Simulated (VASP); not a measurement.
# Hf4AlGe: the relaxed cell at several levels

How much does the cell of Hf4AlGe depend on the functional? The levels: PBE, LDA, PBEsol, r2SCAN, PBE + D3(BJ), r2SCAN + D4, optB86b-vdW, RPBE + D3(BJ) and BLYP + D4. The cell is invented: it takes the structure of a Materials Project entry for Hf4AlSi (space group 97 there), with some of its atoms replaced by other elements, volume scaled by an estimate. It may not be a known or stable phase. LASPH is on for some levels and off for others; the table marks which.

Method: PBE; plane waves and PAW (Hf_pv, Ge_d, Al), in the first sound run; inputs show where later runs differ, in VASP 6.6.1.

**1. The starting structure**

Before any relaxation, the start is as follows. The structure is tetragonal, space group I422 (No. 97). Conventional cell: a = 6.707 Å, b = 6.707 Å, c = 5.252 Å, α = 90.00°, β = 90.00°, γ = 90.00°. Hf has 2 Ge at 2.86 Å and 2 Al at 2.86 Å and 3 Hf at 2.92 to 3.19 Å nearest. Nearest to Ge lie 2 Al at 2.63 Å and 8 Hf at 2.86 Å. Nearest to Al lie 2 Ge at 2.63 Å and 8 Hf at 2.86 Å. It derives from Hf4AlSi. it takes the structure of a Materials Project entry for Hf4AlSi (space group 97 there), with some of its atoms replaced by other elements, volume scaled by an estimate. Farther neighbours are not listed.

Structure file:

```xyz
6
Lattice="-3.3534 3.3534 2.6260 3.3534 -3.3534 2.6260 3.3534 3.3534 -2.6260" Properties=species:S:1:pos:R:3 pbc="T T T"
Hf    4.3871    1.0338    1.3130
Hf    2.3196   -1.0338    1.3130
Hf    1.0338    2.3196    1.3130
Hf   -1.0338    4.3871    1.3130
Ge    0.0000    0.0000    0.0000
Al    0.0000    0.0000    2.6260
```

**2. Rough relaxation of the start cell**

The start is only an estimate, so a cheap relaxation brings it near a minimum before any careful run. PBE, the usual starting point, adds the gradient of the density.

INCAR

```
SYSTEM = Hf4AlGe
PREC = Normal
ENCUT = 410
EDIFF = 1E-05
NELM = 60
ISMEAR = -1
SIGMA = 0.05
LREAL = .FALSE.
ALGO = Fast
GGA = PE
NBANDS = 35
LORBIT = 11
LWAVE = .FALSE.
LCHARG = .FALSE.
KPAR = 2
IBRION = 2
NSW = 40
ISIF = 3
EDIFFG = -0.04
```

POSCAR

```
Hf4AlGe
1.0
   -3.3533860000      3.3533860000      2.6260320000
    3.3533860000     -3.3533860000      2.6260320000
    3.3533860000      3.3533860000     -2.6260320000
Hf Ge Al
4 1 1
Direct
    0.4041354600      0.9041354600      0.8082709100
    0.0958645400      0.5958645400      0.1917290900
    0.5958645400      0.4041354600      0.5000000000
    0.9041354600      0.0958645400      0.5000000000
    0.0000000000      0.0000000000      0.0000000000
    0.5000000000      0.5000000000      0.0000000000
```

KPOINTS

```
Automatic mesh
0
Gamma
4 4 4
0 0 0
```

Potentials, in the order of the species: Hf_pv, Ge_d and Al (PBE family, release 64).

On the command line:

```
$ mpirun -np 2 vasp_std
```

Output:

```text
[banner, memory and clock lines left out]
running    2 mpi-ranks, on    1 nodes
 distrk:  each k-point on    1 cores,    2 groups
 distr:  one band on    1 cores,    1 groups

 POSCAR found type information on POSCAR HfGeAl
 POSCAR found :  3 types and       6 ions
 LDA part: xc-table for (Slater+PW92), standard interpolation
 POSCAR, INCAR and KPOINTS ok, starting setup
 FFT: planning ... GRIDC
 FFT: planning ... GRID_SOFT
 FFT: planning ... GRID
 WAVECAR not read
 entering main loop
       N       E                     dE             d eps       ncg     rms          rms(c)
DAV:   1     0.372361690527E+03    0.37236E+03   -0.25690E+04  1050   0.211E+03
DAV:   2    -0.665297531562E+01   -0.37901E+03   -0.37028E+03   970   0.577E+02
DAV:   3    -0.514640545753E+02   -0.44811E+02   -0.43454E+02  1151   0.115E+02
DAV:   4    -0.533435736097E+02   -0.18795E+01   -0.18619E+01  1092   0.258E+01
DAV:   5    -0.534011347134E+02   -0.57561E-01   -0.57415E-01  1219   0.448E+00    0.925E+01
RMM:   6    -0.511720982093E+02    0.22290E+01   -0.37126E+00  1057   0.697E+00    0.596E+01
RMM:   7    -0.510346048467E+02    0.13749E+00   -0.77219E+00  1185   0.112E+01    0.506E+00
RMM:   8    -0.508110061998E+02    0.22360E+00   -0.97556E-01  1029   0.450E+00    0.137E+00
RMM:   9    -0.508131659805E+02   -0.21598E-02   -0.14290E-01  1095   0.179E+00    0.102E+00
RMM:  10    -0.508150411164E+02   -0.18751E-02   -0.29945E-02  1284   0.826E-01    0.292E-01
RMM:  11    -0.508157819735E+02   -0.74086E-03   -0.11750E-02  1177   0.407E-01    0.170E-01
RMM:  12    -0.508159207963E+02   -0.13882E-03   -0.52733E-03  1209   0.232E-01    0.214E-01
RMM:  13    -0.508161182831E+02   -0.19749E-03   -0.20509E-03  1058   0.117E-01    0.269E-01
RMM:  14    -0.508162259226E+02   -0.10764E-03   -0.93364E-04   988   0.796E-02    0.359E-01
RMM:  15    -0.508162689002E+02   -0.42978E-04   -0.41255E-04   921   0.457E-02    0.333E-01
RMM:  16    -0.508162358225E+02    0.33078E-04   -0.53209E-04  1193   0.960E-02    0.174E-01
RMM:  17    -0.508162572859E+02   -0.21463E-04   -0.13329E-04   936   0.447E-02    0.196E-01
RMM:  18    -0.508162810176E+02   -0.23732E-04   -0.62343E-05   893   0.302E-02    0.215E-01
RMM:  19    -0.508162721086E+02    0.89090E-05   -0.16101E-05   598   0.164E-02
   1 F= -.50816272E+02 E0= -.50796668E+02  d E =-.508163E+02
 curvature:   0.00 expect dE= 0.000E+00 dE for cont linesearch  0.000E+00
 trial: gam= 0.00000 g(F)=  0.951E-03 g(S)=  0.231E-01 ort = 0.000E+00 (trialstep = 0.100E+01)
 search vector abs. value=  0.241E-01
 bond charge predicted
       N       E                     dE             d eps       ncg     rms          rms(c)
DAV:   1    -0.509757283873E+02   -0.15945E+00   -0.37832E+00  1073   0.171E+01    0.639E+00
RMM:   2    -0.508534158900E+02    0.12231E+00   -0.23555E-01  1214   0.377E+00    0.236E+00
RMM:   3    -0.508131423454E+02    0.40274E-01   -0.14874E-01  1084   0.238E+00    0.488E-01
RMM:   4    -0.508129616605E+02    0.18068E-03   -0.30259E-02  1342   0.920E-01    0.419E-01
RMM:   5    -0.508128459831E+02    0.11568E-03   -0.59689E-03  1209   0.470E-01    0.324E-01
RMM:   6    -0.508129298695E+02   -0.83886E-04   -0.21009E-03  1208   0.210E-01    0.210E-01
RMM:   7    -0.508129839664E+02   -0.54097E-04   -0.15163E-03  1209   0.203E-01    0.207E-01
RMM:   8    -0.508130377339E+02   -0.53767E-04   -0.53393E-04  1045   0.847E-02    0.291E-01
RMM:   9    -0.508130645597E+02   -0.26826E-04   -0.24336E-04   939   0.525E-02    0.353E-01
RMM:  10    -0.508130779015E+02   -0.13342E-04   -0.12500E-04   866   0.323E-02    0.407E-01
RMM:  11    -0.508130708345E+02    0.70670E-05   -0.47197E-05   753   0.229E-02
   2 F= -.50813071E+02 E0= -.50794439E+02  d E =0.320127E-02
[...]
3 F= -.50821006E+02 E0= -.50801809E+02  d E =-.473436E-02
[...]
4 F= -.50820974E+02 E0= -.50801813E+02  d E =-.470150E-02
[...]
5 F= -.50820991E+02 E0= -.50801812E+02  d E =-.471897E-02
 curvature:  -0.01 expect dE=-0.630E-05 dE for cont linesearch -0.872E-07
 ZBRENT: accuracy reached
 trial: gam= 0.07020 g(F)=  0.529E-03 g(S)=  0.559E-03 ort =-0.602E-03 (trialstep = 0.891E+00)
 search vector abs. value=  0.112E-02
 bond charge predicted
       N       E                     dE             d eps       ncg     rms          rms(c)
DAV:   1    -0.508219600627E+02   -0.96918E-03   -0.13942E-01   946   0.220E+00    0.374E-01
RMM:   2    -0.508217929486E+02    0.16711E-03   -0.47103E-03  1206   0.440E-01    0.177E-01
RMM:   3    -0.508216333991E+02    0.15955E-03   -0.12172E-03  1224   0.212E-01    0.505E-02
RMM:   4    -0.508216601068E+02   -0.26708E-04   -0.35575E-04  1121   0.103E-01    0.583E-02
RMM:   5    -0.508216702620E+02   -0.10155E-04   -0.11972E-04   937   0.566E-02    0.503E-02
RMM:   6    -0.508216759295E+02   -0.56675E-05   -0.59537E-05   874   0.311E-02
   6 F= -.50821676E+02 E0= -.50802703E+02  d E =-.684853E-03
 trial-energy change:   -0.000685  1 .order   -0.000709   -0.000931   -0.000487
 step:   1.8671(harm=  1.8671)  dis= 0.00365  next Energy=   -50.821967 (dE=-0.976E-03)
 reached required accuracy - stopping structural energy minimisation
```

The job ended after 54 s (2 MPI ranks of AMD EPYC 7R43, shared host; peak memory 0.28 GiB; 1.8 min of CPU time).

The logs omit lines about the potential files and the build; timing stands in the text.

From OUTCAR (step 2):

```text
ion  position               nearest neighbor table
   1  0.404  0.904  0.808-   5 2.86   6 2.86   5 2.86   6 2.86   2 2.92   2 3.19   2 3.19   4 3.34
                             3 3.34   3 3.34   4 3.34   3 3.59   4 3.59   3 3.59   4 3.59
   2  0.096  0.596  0.192-   5 2.86   6 2.86   5 2.86   6 2.86   1 2.92   1 3.19   1 3.19   4 3.34
                             3 3.34   3 3.34   4 3.34   4 3.59   3 3.59   3 3.59   4 3.59
   3  0.596  0.404  0.500-   5 2.86   6 2.86   6 2.86   5 2.86   4 2.92   4 3.19   4 3.19   2 3.34
                             1 3.34   1 3.34   2 3.34   2 3.59   1 3.59   2 3.59   1 3.59
   4  0.904  0.096  0.500-   6 2.86   5 2.86   5 2.86   6 2.86   3 2.92   3 3.19   3 3.19   2 3.34
                             1 3.34   1 3.34   2 3.34   1 3.59   2 3.59   1 3.59   2 3.59
   5  0.000  0.000  0.000-   6 2.63   6 2.63   3 2.86   4 2.86   3 2.86   4 2.86   1 2.86   2 2.86
                             1 2.86   2 2.86
   6  0.500  0.500  0.000-   5 2.63   5 2.63   4 2.86   3 2.86   4 2.86   3 2.86   2 2.86   1 2.86
                             1 2.86   2 2.86

  LATTYP: Found a body centered tetragonal cell.
 ALAT       =     6.7067720000
 C/A-ratio  =     0.7830986352

 Subroutine GETGRP returns: Found  8 space group operations
 (whereof  8 operations were pure point group operations)

The static configuration has the point symmetry D_4 .

 Found     13 irreducible k-points:

   k-points           NKPTS =     13   k-points in BZ     NKDIM =     13   number of bands    NBANDS=     35

   dimension x,y,z NGX =    28 NGY =   28 NGZ =   28
   dimension x,y,z NGXF=    56 NGYF=   56 NGZF=   56

   ENCUT  =  410.0 eV  30.13 Ry    5.49 a.u.   8.95  8.95  8.95*2*pi/ulx,y,z

   NELECT =      57.0000    total number of electrons

 k-points in reciprocal lattice and weights: Automatic mesh
   0.00000000  0.00000000  0.00000000       0.016
   0.25000000  0.00000000  0.00000000       0.125
   0.50000000  0.00000000  0.00000000       0.062
   0.25000000  0.25000000  0.00000000       0.125
   0.50000000  0.25000000  0.00000000       0.250
  -0.25000000  0.25000000  0.00000000       0.062
   0.50000000  0.50000000  0.00000000       0.031
   0.25000000  0.25000000  0.25000000       0.031
  -0.25000000  0.25000000  0.25000000       0.062
   0.50000000  0.50000000  0.25000000       0.062
  -0.25000000  0.50000000  0.25000000       0.125
  -0.25000000 -0.25000000  0.25000000       0.031
   0.50000000  0.50000000  0.50000000       0.016

 average (electrostatic) potential at core
       1 -36.6596       2 -36.6596       3 -36.6596       4 -36.6596       5 -73.0340
       6 -73.6825

 E-fermi :   5.2976

 k-point     1 :       0.0000    0.0000    0.0000
  band No.  band energies     occupation
    ...
     25       4.2428      2.00000
     26       4.4744      2.00000
     27       4.5261      2.00000
     28       4.5928      2.00000
     29       4.5928      2.00000
     30       7.1014      0.00000
     31       7.5397      0.00000
     32       7.6393      0.00000
     33       7.7607      0.00000
     34       7.7647      0.00000
    ...

 k-point     2 :       0.2500    0.0000    0.0000
  band No.  band energies     occupation
    ...
     25       3.8846      2.00000
     26       4.4253      2.00000
     27       4.5548      2.00000
     28       4.8232      1.99985
     29       5.2547      1.40418
     30       6.5635      0.00000
     31       6.8435      0.00000
     32       6.9844      0.00000
     33       8.0447      0.00000
     34       8.0477      0.00000
    ...

 k-point     3 :       0.5000    0.0000    0.0000
  band No.  band energies     occupation
    ...
     24       4.5200      2.00000
     25       4.7254      1.99998
     26       4.8689      1.99962
     27       4.8823      1.99951
     28       5.2313      1.58039
     29       5.4763      0.05457
     30       5.7173      0.00045
     31       5.7779      0.00013
     32       7.4401      0.00000
     33       7.5868      0.00000
    ...

  Total       -0.0422637     -0.0422637     -0.1981150      0.0000000      0.0000000     -0.0000000
  in kB       -0.5673804     -0.5673804     -2.6596451      0.0000000      0.0000000     -0.0000000
  external PRESSURE =      -1.2648019 kB  Pullay stress =       0.0000000 kB

  energy-cutoff  :      410.00
  volume of cell :      119.34
      direct lattice vectors                 reciprocal lattice vectors
    -3.368737837  3.368737837  2.629115863     0.000000000  0.148423541  0.190178001
     3.368737837 -3.368737837  2.629115863     0.148423541  0.000000000  0.190178001
     3.368737837  3.368737837 -2.629115863     0.148423541  0.148423541  0.000000000

 POSITION                                       TOTAL-FORCE (eV/Angst)
 -----------------------------------------------------------------------------------
      4.40438      1.03564      1.31456        -0.017408     -0.017408     -0.000000
      2.33310     -1.03564      1.31456         0.017408      0.017408      0.000000
      1.03564      2.33310      1.31456        -0.017408      0.017408     -0.000000
     -1.03564      4.40438      1.31456         0.017408     -0.017408     -0.000000
     -3.36874      3.36874      2.62912         0.000000     -0.000000     -0.000000
      0.00000      0.00000      2.62912         0.000000     -0.000000     -0.000000
 -----------------------------------------------------------------------------------
    total drift:                               -0.000002      0.000002      0.000000

  FREE ENERGIE OF THE ION-ELECTRON SYSTEM (eV)
  ---------------------------------------------------
  free  energy   TOTEN  =       -50.8216759295 eV

  energy  without entropy=      -50.7837290765  energy(sigma->0) =      -50.80270250

 reached required accuracy - stopping structural energy minimisation

 total charge
# of ion       s       p       d       tot
------------------------------------------
    1        0.338   6.413   1.513   8.264
    2        0.338   6.413   1.513   8.264
    3        0.338   6.413   1.513   8.264
    4        0.338   6.413   1.513   8.264
    5        1.101   1.413  10.032  12.546
    6        0.435   0.456   0.000   0.891
--------------------------------------------------
tot          2.887  27.520  16.086  46.493

[... 3 further parts left out ...]
```

CONTCAR:

```
Hf4AlGe
   1.00000000000000
    -3.3687378371011003    3.3687378371011003    2.6291158632139200
     3.3687378371011003   -3.3687378371011003    2.6291158632139200
     3.3687378371011003    3.3687378371011003   -2.6291158632139200
  Hf              Ge              Al
     4     1     1
Direct
     0.4037135706179215    0.9037135706179215    0.8074271312358421
     0.0962864293820785    0.5962864293820785    0.1925728687641579
     0.5962864293820785    0.4037135706179215    0.5000000000000000
     0.9037135706179215    0.0962864293820785    0.5000000000000000
     1.0000000000000000    0.0000000000000000    0.0000000000000000
     0.5000000000000000    0.5000000000000000    0.0000000000000000
```

This run has no spin polarisation. Its electron count is odd, so without a moment it is a metal by construction. The k-mesh is coarse for a metal. Harder data sets than Hf_pv exist (the GW ones), and pressures, volumes and forces can shift noticeably with them. This relaxation is a rough one on cheap settings, only to bring the start near its minimum. The run keeps the 8 symmetry operations of its start, so it cannot find a distortion of lower symmetry.

Relaxation path:

```tsv
step	energy less that of the first step (eV)	largest force (eV/Å)	pressure (GPa)	volume (Å³)
1	0.0000	0.0702	1.31	118.12
2	0.0032	0.0297	-1.81	120.89
3	-0.0047	0.0544	0.02	119.35
4	-0.0047	0.0514	-0.33	119.42
5	-0.0047	0.0524	-0.10	119.37
6	-0.0054	0.0246	-0.13	119.34
```

```tsv
conventional cell, symmetrised	before	after	change
a (Å)	6.707	6.737	+0.5 %
b (Å)	6.707	6.737	+0.5 %
c (Å)	5.252	5.258	+0.1 %
volume (Å³/atom)	19.69	19.89	+1.0 %
```

Final coordinates:

```cif
data_structure
_symmetry_space_group_name_H-M 'P 1'
_symmetry_Int_Tables_number 1
_cell_length_a 5.4414
_cell_length_b 5.4414
_cell_length_c 5.4414
_cell_angle_alpha 103.500
_cell_angle_beta 103.500
_cell_angle_gamma 122.215
_cell_volume 119.34
loop_
_atom_site_label
_atom_site_type_symbol
_atom_site_fract_x
_atom_site_fract_y
_atom_site_fract_z
_atom_site_occupancy
Hf1 Hf 0.40371 0.90371 0.80743 1
Hf2 Hf 0.09629 0.59629 0.19257 1
Hf3 Hf 0.59629 0.40371 0.50000 1
Hf4 Hf 0.90371 0.09629 0.50000 1
Ge5 Ge 0.00000 0.00000 0.00000 1
Al6 Al 0.50000 0.50000 0.00000 1
```

Numbers from this step:

```
electrons                       : 57
bands                           : 35
irreducible k-points            : 13
symmetry operations             : 8
free energy (TOTEN)             : -50.8217 eV
energy at zero smearing         : -50.8027 eV
Fermi energy                    : 5.298 eV
pressure                        : -0.1265 GPa
metallic                        : yes
SCF cycles over all ionic steps : 53
```

It ends with a largest force of 0.025 eV/Å and a pressure of -0.13 GPa.

(Part 1 of 4 ends here.)

[Lines on the potential files, build, host, timing and source positions are cut from VASP's logs without a mark.]

[Logs are printed without paths, hosts, clocks, repeated set-up lines and the standing remarks that a program may print on its own settings, such as how far it seeks lower states.]

[Hosts, paths, dates, database ids (printed as entryN), source tags and the programs' standing remarks are cut or masked in the printed files.]

[A measured line is paired with the nearest computed mode of its activity, which favours agreement.]

[In band tables of VASP the shares of atoms and orbitals are scaled to a sum of 1 inside the atoms' spheres.]
